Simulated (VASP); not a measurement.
# Ta3P2 (Fmmm) in VASP: further runs

One crystal, Ta3P2, is run at these levels: PBE; tasks: single point.

Everything below comes from runs of VASP 6.6.1. Logs are shortened: lines on timing, memory, paths and dates and some standing lists are left out, and cuts for length are marked.

**1. Starting point**

It takes space group Fmmm (No. 69, orthorhombic). The conventional cell has a = 7.784 Å, b = 8.330 Å, c = 12.639 Å, α = 90.00°, β = 90.00°, γ = 90.00°. Ta (site symmetry m) is surrounded by 2 Ta at 1.86 to 1.87 Å. Ta (site symmetry mm2) is surrounded by 2 Ta at 1.87 Å. Around P (site symmetry m2m) lie 10 Ta at 3.00 to 3.06 Å. Around P (site symmetry 222) lie 8 Ta at 3.07 to 3.13 Å.

The cell was built by a generator and needn't be a form met in nature.

**2. Single point, PBE**

INCAR reads:

```
  ALGO = Normal
  EDIFF = 1E-7
  ENCUT = 520
  GGA = PE
  ISIF = 2
  ISMEAR = 0
  LASPH = True
  LCHARG = True
  LELF = True
  LREAL = False
  LVHAR = True
  LWAVE = False
  NBANDS = 54
  NELM = 60
  PREC = Accurate
  SIGMA = 0.1
```

KPOINTS reads:

```
k-points
0
Gamma
  4 4 4
```

POSCAR reads:

```
Ta3P2
1.0
    0.0000000000      4.1647923857      6.3195465003
    3.8922082144      0.0000000000      6.3195465003
    3.8922082144      4.1647923857      0.0000000000
Ta P
6 4
Direct
    0.7197000000      0.1333000000      0.2803000000
    0.8667000000      0.2803000000      0.1333000000
    0.2803000000      0.8667000000      0.7197000000
    0.1333000000      0.7197000000      0.8667000000
    0.8519000000      0.8519000000      0.1481000000
    0.1481000000      0.1481000000      0.8519000000
    0.7180000000      0.2820000000      0.7180000000
    0.2820000000      0.7180000000      0.2820000000
    0.2500000000      0.2500000000      0.2500000000
    0.7500000000      0.7500000000      0.7500000000
```

Potentials or basis: VASP PAW PBE potentials, release 64 (Ta_pv, P).

Command:

```sh
$ cat potpaw_PBE.64/Ta_pv/POTCAR potpaw_PBE.64/P/POTCAR > POTCAR
$ mpirun -np 1 vasp_std > vasp.out
```

OUTCAR:

```text
EDIFF = 1E-7
   ENCUT = 520
   GGA = PE
   ISIF = 2
   ISMEAR = 0
   LASPH = True
   LREAL = False
   NELM = 60
   PREC = Accurate

 ion  position               nearest neighbor table
   1  0.720  0.133  0.280-   2 1.86   5 1.87   8 3.00   7 3.00   7 3.06   8 3.06  10 3.07   9 3.07
                             4 3.22   6 3.23
   2  0.867  0.280  0.133-   1 1.86   6 1.87   7 3.00   8 3.00   8 3.06   7 3.06   9 3.07  10 3.07
                             3 3.22   5 3.23
   3  0.280  0.867  0.720-   4 1.86   6 1.87   8 3.00   7 3.00   8 3.06   7 3.06   9 3.07  10 3.07
                             2 3.22   5 3.23
   4  0.133  0.720  0.867-   3 1.86   5 1.87   7 3.00   8 3.00   7 3.06   8 3.06  10 3.07   9 3.07
                             1 3.22   6 3.23
   5  0.852  0.852  0.148-   1 1.87   4 1.87   7 3.00   8 3.00   9 3.13   9 3.13  10 3.13  10 3.13
                             2 3.23   3 3.23
   6  0.148  0.148  0.852-   2 1.87   3 1.87   7 3.00   8 3.00  10 3.13  10 3.13   9 3.13   9 3.13
                             1 3.23   4 3.23
   7  0.718  0.282  0.718-   3 3.00   1 3.00   2 3.00   4 3.00   6 3.00   5 3.00   1 3.06   4 3.06
                             3 3.06   2 3.06
   8  0.282  0.718  0.282-   2 3.00   4 3.00   3 3.00   1 3.00   5 3.00   6 3.00   3 3.06   2 3.06
                             1 3.06   4 3.06
   9  0.250  0.250  0.250-   1 3.07   2 3.07   3 3.07   4 3.07   5 3.13   5 3.13   6 3.13   6 3.13

  10  0.750  0.750  0.750-   1 3.07   2 3.07   3 3.07   4 3.07   6 3.13   6 3.13   5 3.13   5 3.13

  LATTYP: Found a face centered orthorhombic cell.
 ALAT       =     7.7844164288
 B/A-ratio  =     1.0700332963
 C/A-ratio  =     1.6236403995

  Lattice vectors:

 A1 = (   0.0000000000,   4.1647923857,   6.3195465003)
 A2 = (   3.8922082144,   0.0000000000,   6.3195465003)
 A3 = (   3.8922082144,   4.1647923857,   0.0000000000)

Analysis of symmetry for initial positions (statically):
=====================================================================
 Subroutine PRICEL returns:
 Original cell was already a primitive cell.

 Routine SETGRP: Setting up the symmetry group for a
 face centered orthorhombic supercell.

 Subroutine GETGRP returns: Found  8 space group operations
 (whereof  8 operations were pure point group operations)
 out of a pool of  8 trial point group operations.

The static configuration has the point symmetry D_2h.

Analysis of symmetry for dynamics (positions and initial velocities):
=====================================================================
 Subroutine PRICEL returns:
 Original cell was already a primitive cell.

 Routine SETGRP: Setting up the symmetry group for a
 face centered orthorhombic supercell.

 Subroutine GETGRP returns: Found  8 space group operations
 (whereof  8 operations were pure point group operations)
 out of a pool of  8 trial point group operations.

The dynamic configuration has the point symmetry D_2h.

 Subroutine INISYM returns: Found  8 space group operations
 (whereof  8 operations are pure point group operations),
 and found     1 'primitive' translations

----------------------------------------------------------------------------------------

                                     Primitive cell

  volume of cell :     204.8827

  direct lattice vectors                    reciprocal lattice vectors
     0.000000000  4.164792386  6.319546500    -0.128461781  0.120054004  0.079119601
     3.892208214  0.000000000  6.319546500     0.128461781 -0.120054004  0.079119601
     3.892208214  4.164792386  0.000000000     0.128461781  0.120054004 -0.079119601

  length of vectors
     7.568498106  7.421991158  5.700419318     0.192808984  0.192808984  0.192808984

  position of ions in fractional coordinates (direct lattice)
     0.719700000  0.133300000  0.280300000
     0.866700000  0.280300000  0.133300000
     0.280300000  0.866700000  0.719700000
     0.133300000  0.719700000  0.866700000
     0.851900000  0.851900000  0.148100000
     0.148100000  0.148100000  0.851900000
     0.718000000  0.282000000  0.718000000
     0.282000000  0.718000000  0.282000000
     0.250000000  0.250000000  0.250000000
     0.750000000  0.750000000  0.750000000

  ion indices of the primitive-cell ions
   primitive index   ion index
                 1           1
                 2           2
                 3           3
                 4           4
                 5           5
                 6           6
                 7           7
                 8           8
                 9           9
                10          10

----------------------------------------------------------------------------------------

 KPOINTS: k-points

Automatic generation of k-mesh.
 Grid dimensions read from file:
 generate k-points for:    4    4    4

 Generating k-lattice:

  Cartesian coordinates                     Fractional coordinates (reciprocal lattice)
    -0.032115445  0.030013501  0.019779900     0.250000000  0.000000000  0.000000000
     0.032115445 -0.030013501  0.019779900     0.000000000  0.250000000  0.000000000
     0.032115445  0.030013501 -0.019779900     0.000000000  0.000000000  0.250000000

  Length of vectors
     0.048202246  0.048202246  0.048202246

  Shift w.r.t. Gamma in fractional coordinates (k-lattice)
     0.000000000  0.000000000  0.000000000

 Subroutine IBZKPT returns following result:
 ===========================================

 Found     18 irreducible k-points:

 Following reciprocal coordinates:
            Coordinates               Weight
  0.000000  0.000000  0.000000      1.000000
  0.250000 -0.000000  0.000000      8.000000
  0.500000 -0.000000  0.000000      4.000000
  0.250000  0.250000  0.000000      2.000000
  0.500000  0.250000  0.000000      8.000000
 -0.250000  0.250000  0.000000      4.000000
[... 10 lines left out ...]
 -0.250000  0.250000  0.500000      2.000000
  0.000000  0.500000  0.500000      1.000000
   k-points           NKPTS =     18   k-points in BZ     NKDIM =     18   number of bands    NBANDS=     54
   number of dos      NEDOS =    301   number of ions     NIONS =     10
   total plane-waves  NPLWV = 131712
   dimension x,y,z NGX =    56 NGY =   56 NGZ =   42
   dimension x,y,z NGXF=   112 NGYF=  112 NGZF=   84
   ions per type =               6   4
   NGX,Y,Z   is equivalent  to a cutoff of  12.30, 12.54, 12.25 a.u.
   NGXF,Y,Z  is equivalent  to a cutoff of  24.60, 25.09, 24.50 a.u.
 SYSTEM =  unknown system
   PREC   = accura    normal or accurate (medium, high low for compatibility)
   ISTART =      0    job   : 0-new  1-cont  2-samecut
   ICHARG =      2    charge: 1-file 2-atom 10-const
   ISPIN  =      1    spin polarized calculation?
   LNONCOLLINEAR =      F non collinear calculations
   LSORBIT =      F    spin-orbit coupling
   LASPH  =      T    aspherical Exc in radial PAW
   ENCUT  =  520.0 eV  38.22 Ry    6.18 a.u.  14.07 13.80 10.60*2*pi/ulx,y,z
   NELM   =     60;   NELMIN=  2; NELMDL= -5     # of ELM steps
   EDIFF  = 0.1E-06   stopping-criterion for ELM
   LREAL  =      F    real-space projection
   EDIFFG = 0.1E-05   stopping-criterion for IOM
   NSW    =      0    number of steps for IOM
   IBRION =     -1    ionic relax: 0-MD 1-quasi-New 2-CG
   NFREE  =      0    steps in history (QN), initial steepest desc. (CG)
   ISIF   =      2    stress and relaxation
   ISYM   =      2    0-nonsym 1-usesym 2-fastsym
   POTIM  = 0.5000    time-step for ionic-motion
   TEBEG  =    0.0;   TEEND  =   0.0 temperature during run
   PSTRESS=    0.0 pullay stress
   NELECT =      86.0000    total number of electrons
   NUPDOWN=      -1.0000    fix difference up-down
   EMIN   =  10.00;   EMAX   =-10.00  energy-range for DOS
   EFERMI =   0.00;   METHOD = LEGACY
   ISMEAR =     0;   SIGMA  =   0.10  broadening in eV -4-tet -1-fermi 0-gaus
   EFERMI_NEDOS =   21; number of points for ismear=-14 and -15
   IALGO  =     38    algorithm
   IMIX   =      4    mixing-type and parameters
     AMIX     =   0.40;   BMIX     =  1.00
     AMIX_MAG =   1.60;   BMIX_MAG =  1.00
  volume/ion in A,a.u.               =      20.49       138.26
  Fermi-wavevector in a.u.,A,eV,Ry     =   1.225761  2.316353 20.442625  1.502491
  Thomas-Fermi vector in A             =   2.360787
   LORBIT       =      0    0 simple, 1 ext, 2 COOP (PROOUT), +10 PAW based schemes
   GGA     = PE    functional components
   LHFCALC =     F    Hartree Fock is set to
   AEXX    =    0.0000 exact exchange contribution
   IVDW    =     0    specifies the selected vdW correction
   LEPSILON=     F    determine dielectric tensor
   LRPA    =     F    only Hartree local field effects (RPA)
 non-spin polarized calculation
 Gauss-broadening in eV      SIGMA  =   0.10
  energy-cutoff  :      520.00
  volume of cell :      204.88
 maximum number of plane-waves:      5564
   NGX = 29   NGY = 27   NGZ = 21

 number of electron      86.0000001 magnetization

 Free energy of the ion-electron system (eV)
  ---------------------------------------------------
  ext. energy  EPLUGINS =         0.00000000
  ---------------------------------------------------
  free energy    TOTEN  =       -44.74306781 eV

  energy without entropy =      -44.71958285  energy(sigma->0) =      -44.73132533

 E-fermi :   4.6463     XC(G=0): -10.6189

 val. band max:        4.6234211666   @ k =  -0.2500   0.5000   0.2500
 cond. band min:       4.6695231048   @ k =   0.5000   0.2500   0.0000
 fundamental gap:      0.0461019382
 Fermi energy:         4.6463259465

 k-point     1 :       0.0000    0.0000    0.0000
  band No.  band energies     occupation
      1     -36.1721      2.00000
      2     -34.2975      2.00000
      3     -34.2058      2.00000
      4     -32.3266      2.00000
      5     -32.0376      2.00000
      6     -32.0008      2.00000
[... 46 lines left out ...]
     53       6.6959      0.00000
     54       8.0066      0.00000
[... 967 lines left out ...]
     53       8.1270      0.00000
     54       8.7341      0.00000

------------------------ aborting loop because EDIFF is reached ----------------------------------------

  FORCE on cell =-STRESS in cart. coord.  units (eV):
  Direction    XX          YY          ZZ          XY          YZ          ZX
  --------------------------------------------------------------------------------------
  -------------------------------------------------------------------------------------
  Total      136.2378671    -27.8949349    141.2841080      0.0000000      0.0000000      0.0000000
  in kB     1065.3764364   -218.1376370   1104.8379040      0.0000000      0.0000000      0.0000000
  external PRESSURE =     650.6922345 kB  Pullay stress =       0.0000000 kB

 VOLUME and BASIS-vectors are now :
 -----------------------------------------------------------------------------
  energy-cutoff  :      520.00
  volume of cell :      204.88
      direct lattice vectors                 reciprocal lattice vectors
     0.000000000  4.164792386  6.319546500    -0.128461781  0.120054004  0.079119601
     3.892208214  0.000000000  6.319546500     0.128461781 -0.120054004  0.079119601
     3.892208214  4.164792386  0.000000000     0.128461781  0.120054004 -0.079119601

 POSITION                                       TOTAL-FORCE (eV/Angst)
 -----------------------------------------------------------------------------------
      1.60982      4.16479      5.39057        22.540335      0.000000    -14.443965
      1.60982      4.16479      7.24852        22.540335      0.000000     14.443965
      6.17460      4.16479      7.24852       -22.540335      0.000000     14.443965
      6.17460      4.16479      5.39057       -22.540335      0.000000    -14.443965
      3.89221      4.16479     10.76724         0.000000      0.000000    -26.932475
      3.89221      4.16479      1.87185         0.000000      0.000000     26.932475
      3.89221      5.98064      6.31955         0.000000      2.772402     -0.000000
      3.89221      2.34894      6.31955         0.000000     -2.772402     -0.000000
      1.94610      2.08240      3.15977        -0.000000      0.000000      0.000000
      5.83831      6.24719      9.47932         0.000000      0.000000      0.000000
 -----------------------------------------------------------------------------------
    total drift:                                0.000000      0.000000      0.000000

  FREE ENERGIE OF THE ION-ELECTRON SYSTEM (eV)
  ---------------------------------------------------
  free  energy   TOTEN  =       -44.7430678091 eV

  energy  without entropy=      -44.7195828470  energy(sigma->0) =      -44.73132533
```

Run time: 3.7 min. Hardware: 1 thread of Intel Xeon Platinum 8488C (Sapphire Rapids), shared host; peak memory 0.43 GiB.

What came out:

* Free energy: -44.7431 eV
* Pressure: 65.1 GPa
* Largest force: 26.932 eV/Å
* Band gap on the k mesh: none (metal or under the smearing width)

Forces on the atoms (eV/Å):
```
Ta   22.540   0.000 -14.444
Ta   22.540   0.000  14.444
Ta  -22.540   0.000  14.444
Ta  -22.540   0.000 -14.444
Ta    0.000   0.000 -26.932
Ta    0.000   0.000  26.932
P     0.000   2.772   0.000
P     0.000  -2.772   0.000
P     0.000   0.000   0.000
P     0.000   0.000   0.000
```

Caveat: the pressure on the cell as given is tens of GPa; forces of over 1 eV/Å show positions far from the minimum, so gaps and moduli don't describe the material at rest. Spin-orbit coupling is left out, which matters for the levels of Ta.

**3. Single point, PBE**

This run uses another cell than the first one, of 15.89 Å³/atom, 0.776 times its volume.

INCAR reads:

```
ALGO = Normal
EDIFF = 1E-6
ENCUT = 520
GGA = PE
ISIF = 2
ISMEAR = 0
LASPH = True
LCHARG = True
LELF = True
LREAL = False
LVHAR = True
LWAVE = False
NBANDS = 54
NELM = 100
PREC = Accurate
SIGMA = 0.1
```

KPOINTS reads:

```
k-points
0
Gamma
  10 10 10
```

POSCAR reads:

```
Ta3P2
1.0
    0.0000000000      4.4648304493      7.0480816114
    2.5254111534      0.0000000000      7.0480816114
    2.5254111534      4.4648304493      0.0000000000
Ta P
6 4
Direct
    0.2286273290      0.5546256389      0.4453743611
    0.4453743611      0.7713726710      0.2286273290
    0.7713726710      0.4453743611      0.5546256389
    0.5546256389      0.2286273290      0.7713726710
    0.8127237658      0.8127237658      0.1872762342
    0.1872762342      0.1872762342      0.8127237658
    0.7830657539      0.2169342461      0.2169342461
    0.2169342461      0.7830657539      0.7830657539
    0.7500000000      0.7500000000      0.7500000000
    0.2500000000      0.2500000000      0.2500000000
```

Potentials or basis: VASP PAW PBE potentials, release 64 (Ta_pv, P).

Command:

```sh
$ cat potpaw_PBE.64/Ta_pv/POTCAR potpaw_PBE.64/P/POTCAR > POTCAR
$ mpirun -np 1 vasp_std > vasp.out
```

It took 71 min on 1 thread of AMD EPYC 7R43 (Zen 3), shared host; peak memory 1.1 GiB.

Results (log left out):

| Property | Result |
| --- | --- |
| Free energy | -95.7131 eV |
| Pressure | 0.1 GPa |
| Largest force | 0.041 eV/Å |
| Band gap on the k mesh | none (metal or under the smearing width) |

Forces in eV/Å, atoms in the order of the input:
```
Ta   0.000 -0.003 -0.003
Ta   0.000 -0.003  0.003
Ta   0.000  0.003  0.003
Ta   0.000  0.003 -0.003
Ta   0.000  0.000 -0.002
Ta   0.000  0.000  0.002
P   -0.041  0.000  0.000
P    0.041  0.000  0.000
P    0.000  0.000  0.000
P    0.000  0.000  0.000
```

Stress tensor (GPa, compression positive):
```
-0.04  0.00  0.00
 0.00  0.18  0.00
 0.00  0.00  0.16
```

Levels at points of the mesh, in eV from the Fermi level:
| k point | band 39 | band 40 | band 41 | band 42 | band 43 | band 44 | band 45 | band 46 | band 47 | band 48 |
| --- | --- | --- | --- | --- | --- | --- | --- | --- | --- | --- |
| (0.00, 0.00, 0.00) | -1.53 | -0.74 | -0.45 | -0.40 | -0.04 | 0.41 | 0.82 | 0.95 | 1.32 | 1.70 |
| (0.50, 0.00, 0.00) | -1.97 | -1.73 | -0.73 | -0.34 | 0.19 | 0.23 | 0.50 | 0.71 | 0.71 | 1.05 |
| (0.50, 0.50, 0.00) | -1.08 | -0.81 | -0.74 | -0.49 | -0.30 | -0.08 | 0.29 | 0.46 | 0.70 | 1.02 |
| (0.50, 0.00, 0.50) | -1.36 | -1.31 | -0.97 | -0.56 | -0.51 | 0.04 | 0.65 | 1.20 | 1.29 | 1.39 |
| (0.00, 0.50, 0.50) | -1.32 | -1.00 | -0.71 | -0.60 | -0.25 | 0.03 | 0.12 | 0.41 | 0.97 | 1.01 |

(Continued in part 2 of 2.)
